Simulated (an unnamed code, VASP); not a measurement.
**One calculation of Sr3TiS, two programs**

Contents of INCAR:

```
PREC = Accurate
ENCUT = 520
EDIFF = 1E-6
ISMEAR = -1
SIGMA = 0.1
LREAL = F
LASPH = T
NELM = 60
ALGO = Normal
ISIF = 2
LWAVE = F
LCHARG = F
GGA = PE
NBANDS = 32
```

Contents of KPOINTS:

```
regular mesh
0
Gamma
  7 7 7
```

POSCAR

```
Sr3TiS
1.0
    5.1509928000      0.0000000000      0.0000000000
    0.0000000000      5.1509928000      0.0000000000
    0.0000000000      0.0000000000      5.1509928000
Ti Sr S
1 3 1
Direct
    0.5000000000      0.5000000000      0.5000000000
    0.5000000000      0.0000000000      0.0000000000
    0.0000000000      0.5000000000      0.0000000000
    0.0000000000      0.0000000000      0.5000000000
    0.0000000000      0.0000000000      0.0000000000
```

Input for the unnamed code:

```yaml
crystal:
  lattice:
    - [5.1509928, 0.0, 0.0]
    - [0.0, 5.1509928, 0.0]
    - [0.0, 0.0, 5.1509928]
  atoms:
    - { symbol: Ti, position: [0.5, 0.5, 0.5] }
    - { symbol: Sr, position: [0.5, 0.0, 0.0] }
    - { symbol: Sr, position: [0.0, 0.5, 0.0] }
    - { symbol: Sr, position: [0.0, 0.0, 0.5] }
    - { symbol: S, position: [0.0, 0.0, 0.0] }
  symmetry: { tolerance: 0.0003 }
kpoints:
  mp_grid: { grid: [7, 7, 7], shift: [0, 0, 0] }
  band_path:
    path:
      - [0.0, 0.0, 0.0]
      - [0.0, 0.5, 0.0]
      - [0.5, 0.5, 0.0]
      - [0.0, 0.0, 0.0]
      - [0.5, 0.5, 0.5]
      - [0.0, 0.5, 0.0]
    npoints: 10
magnetization:
  spin_polarized: false
scf:
  occupations: { method: fermi_dirac }
  lower_state_search: "off"
  max_iter: 200
hamiltonian:
  pseudopotentials: { kind: paw }
  xc: pbe
basis:
  ecutwfc: 420
  fft_grid_basis: typed
output:
  forces: true
  stress: true
  eigenvalues: true
  bader: true
  populations: true
  elf: true
  write_potential: true
  volumetric_format: npy
  dos:
    e_range: [-12, 8]
    de: 0.05
    projected: { site_lists: { S: [S], Sr: [Sr], Ti: [Ti] } }
checkpoint:
  read: saved_state
```

Alike in both runs: task single point; functional PBE; k mesh 7 × 7 × 7; no spin polarisation.

|  | VASP | unnamed code |
| --- | --- | --- |
| version | VASP 6.6.1 | unnamed code |
| potentials or method | VASP PAW PBE potentials, release 64 (Ti_sv, Sr_sv, S) | PAW plane waves |
| plane-wave cutoff (eV) | 520 | 420 |
| occupations | fermi-dirac, width 0.1 eV | fermi-dirac |
| valence electrons in the cell | 48 | 48 |

The unnamed code gave:

| Quantity | Value |
| --- | --- |
| pressure (GPa) | 17.5 |

Problem. Estimate VASP's values.

Solution. Pressure (GPa): 17.8.

Caveats: so large a pressure means that the cell lies far from this level's equilibrium, or that cutoff or potentials fall short (VASP).
